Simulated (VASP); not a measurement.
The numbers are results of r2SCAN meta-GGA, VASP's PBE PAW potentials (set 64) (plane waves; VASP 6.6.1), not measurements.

A VASP calculation is set up with these files.

**KPOINTS**
```
kpoints
0
gamma
7 7 4
```

**INCAR**
```
LREAL  =  .False.   ! projection in real space or not
NELM  =  100   ! most electronic steps
LWAVE  =  .False.
LMAXMIX  =  6   ! l cut-off of mixed one-centre charges
NSW  =  60   ! most ionic steps
EDIFFG  =  -0.02
EDIFF  =  1E-6   ! SCF stop (eV)
LASPH  =  .True.   ! aspherical one-centre terms
METAGGA  =  R2SCAN
ALGO  =  Normal   ! blocked Davidson
LCHARG  =  .False.
SYSTEM  =  PtS2
IBRION  =  2   ! conjugate gradients
ISIF  =  3   ! ions, shape and volume
ISMEAR  =  0
PREC  =  Accurate
LMIXTAU  =  .True.
SIGMA  =  0.05   ! width (eV)
ENCUT  =  480   ! plane-wave cut-off (eV)
```

**POSCAR**
```
PtS2
1.0
  3.5505544521   0.0000000000   0.0000000000
 -1.7752772261   3.0748704240   0.0000000000
  0.0000000000   0.0000000000   5.5067302247
Pt S
1 2
Cartesian
  0.0000000000   0.0000000000   0.0000000000
 -0.0000017753   2.0499146410   1.2315674331
  1.7752790013   1.0249557830   4.2751627916
```

POTCAR, in this order: Pt S (PBE.64 set). Program: vasp_std.

What VASP printed:

**OUTCAR**
```
 ion  position               nearest neighbor table
   1  0.000  0.000  0.000-   2 2.39   3 2.39   3 2.39   2 2.39   3 2.39   2 2.39
   2  0.333  0.667  0.224-   1 2.39   1 2.39   1 2.39
   3  0.667  0.333  0.776-   1 2.39   1 2.39   1 2.39
  LATTYP: Found a hexagonal cell.
 ALAT       =     3.5505544521
 C/A-ratio  =     1.5509493796
 Subroutine PRICEL returns:
 Original cell was already a primitive cell.
 Subroutine GETGRP returns: Found 12 space group operations
The static configuration has the point symmetry D_3d.
The dynamic configuration has the point symmetry D_3d.
 Subroutine INISYM returns: Found 12 space group operations
 Subroutine IBZKPT returns following result:
 Found     28 irreducible k-points:

 Following reciprocal coordinates:
            Coordinates               Weight
  0.000000  0.000000  0.000000      1.000000
  0.142857  0.000000  0.000000      6.000000
  0.285714  0.000000  0.000000      6.000000
  0.428571  0.000000  0.000000      6.000000
  0.142857  0.142857  0.000000      6.000000
  0.285714  0.142857  0.000000     12.000000
  0.428571  0.142857  0.000000      6.000000
  0.285714  0.285714  0.000000      6.000000
  0.000000  0.000000  0.250000      2.000000
  0.142857  0.000000  0.250000      6.000000
  0.000000  0.142857  0.250000      6.000000
  0.285714  0.000000  0.250000      6.000000
  0.000000  0.285714  0.250000      6.000000
  0.428571  0.000000  0.250000      6.000000
  0.000000  0.428571  0.250000      6.000000
  0.142857  0.142857  0.250000     12.000000
  0.285714  0.142857  0.250000     12.000000
 -0.142857  0.428571  0.250000     12.000000
  0.428571  0.142857  0.250000     12.000000
  0.285714  0.285714  0.250000     12.000000
  0.000000  0.000000  0.500000      1.000000
  0.142857  0.000000  0.500000      6.000000
...
```

File OSZICAR:
```
       N       E                     dE             d eps       ncg     rms          rms(c)
DAV:   1     0.596924758521E+02    0.59692E+02   -0.10256E+04   848   0.125E+03
DAV:   2    -0.704003424925E+02   -0.13009E+03   -0.12730E+03  1085   0.244E+02
DAV:   3    -0.758770348397E+02   -0.54767E+01   -0.54522E+01  1092   0.556E+01
DAV:   4    -0.759363131478E+02   -0.59278E-01   -0.59266E-01  1106   0.628E+00
DAV:   5    -0.759375426298E+02   -0.12295E-02   -0.12294E-02  1092   0.857E-01    0.185E+01
DAV:   6    -0.703753873036E+02    0.55622E+01   -0.11007E+01   917   0.352E+01    0.135E+01
DAV:   7    -0.687776472555E+02    0.15977E+01   -0.16000E+00   889   0.149E+01    0.670E+00
DAV:   8    -0.688425950694E+02   -0.64948E-01   -0.27636E-01  1043   0.433E+00    0.151E+00
DAV:   9    -0.688460550381E+02   -0.34600E-02   -0.62968E-02   868   0.316E+00    0.325E-01
DAV:  10    -0.688719503816E+02   -0.25895E-01   -0.26012E-02   952   0.150E+00    0.252E-01
DAV:  11    -0.688617246015E+02    0.10226E-01   -0.83389E-03   854   0.107E+00    0.251E-01
DAV:  12    -0.688724500220E+02   -0.10725E-01   -0.44199E-03   882   0.763E-01    0.580E-02
DAV:  13    -0.688727583592E+02   -0.30834E-03   -0.46708E-04  1057   0.265E-01    0.310E-02
DAV:  14    -0.688726091921E+02    0.14917E-03   -0.18874E-04   924   0.171E-01    0.264E-02
DAV:  15    -0.688728373882E+02   -0.22820E-03   -0.13208E-04   889   0.127E-01    0.488E-03
DAV:  16    -0.688728349457E+02    0.24425E-05   -0.79041E-06  1155   0.328E-02    0.437E-03
DAV:  17    -0.688728348758E+02    0.69851E-07   -0.10219E-07   623   0.296E-03
   1 F= -.68872835E+02 E0= -.68872835E+02  d E =-.688728E+02
```

### OUTCAR
```
------------------------ aborting loop because EDIFF is reached ----------------------------------------
  FORCE on cell =-STRESS in cart. coord.  units (eV):
  Direction    XX          YY          ZZ          XY          YZ          ZX
  --------------------------------------------------------------------------------------
  Total       -0.0134018     -0.0134018      0.0373242      0.0000000      0.0000000      0.0000000
  in kB       -0.3571546     -0.3571546      0.9946820      0.0000000      0.0000000      0.0000000
  external PRESSURE =       0.0934576 kB  Pullay stress =       0.0000000 kB
  volume of cell :       60.12
      direct lattice vectors                 reciprocal lattice vectors
     3.550554452  0.000000000  0.000000000     0.281646152  0.162608478  0.000000000
    -1.775277226  3.074870424  0.000000000     0.000000000  0.325216956  0.000000000
     0.000000000  0.000000000  5.506730225     0.000000000  0.000000000  0.181595967
 POSITION                                       TOTAL-FORCE (eV/Angst)
 -----------------------------------------------------------------------------------
      0.00000      0.00000      0.00000         0.000000      0.000000     -0.000000
     -0.00000      2.04991      1.23157         0.000000     -0.000000     -0.014969
      1.77528      1.02496      4.27516        -0.000000      0.000000      0.014969
 -----------------------------------------------------------------------------------
    total drift:                               -0.000000     -0.000000      0.000000
  FREE ENERGIE OF THE ION-ELECTRON SYSTEM (eV)
  ---------------------------------------------------
  free  energy   TOTEN  =       -68.8728348758 eV

  energy  without entropy=      -68.8728348758  energy(sigma->0) =      -68.87283488

 reached required accuracy - stopping structural energy minimisation
```
(Selected blocks of OUTCAR.)

The compound is PtS2 in the 1T layered structure. It was relaxed first, which changed the volume by +10 %. The start is the result of an earlier pass.
